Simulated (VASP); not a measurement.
A convergence study with VASP on Dy (space group no. 194 when undisturbed): a few settings are varied, all else stays as given below, so the limit is that of these other settings. One atom is moved off its site, so that forces are finite.

```
CELL_PARAMETERS angstrom
      1.80398    -3.12458     0.00000
      1.80398     3.12458     0.00000
      0.00000     0.00000     5.67825
ATOMIC_POSITIONS crystal
  Dy 0.33333 0.66667 0.25881
  Dy 0.66667 0.33333 0.75000
```
Starting moments (μB, in the order of the record's atoms Dy Dy): 5.0 5.0.

Method: PBE GGA, VASP's PBE PAW potentials (set 64) (plane waves; VASP). The last row used: 300 eV cut-off, 11×11×6 Γ-centred mesh, Fermi-Dirac smearing of 0.10 eV, potentials Dy.

```csv
setting,E (eV/atom),pressure (GPa),largest force (eV/Å),moment (μB),irreducible k-points
NBANDS = 24,-7.6979,1.39,0.177,7.999,84
NBANDS = 26,-7.8122,0.91,0.200,9.658,84
NBANDS = 30,-7.8122,0.92,0.200,9.658,84
NBANDS = 36,-7.8122,0.64,0.200,9.659,84
NBANDS = 52,-7.8122,0.84,0.200,9.659,84
```

With 24 bands, energy, force and moment are all clearly off. From 26 bands on they hold still, while the pressure scatters between 0.64 and 0.92 GPa without a trend: such differences are numerical noise. The moment is that of the two-atom cell.

VASP warned of too few bands at NBANDS = 24; NBANDS = 26.

Left out are rungs that failed or repeat a setting and relaxations that didn't move; long series are thinned to 24 rows.

The structure is a typed Dy crystal (space group no. 194). The cell was not relaxed at this level, it is distorted from the ideal structure. The spin order is the one that the start imposed; others were not tried in this run.
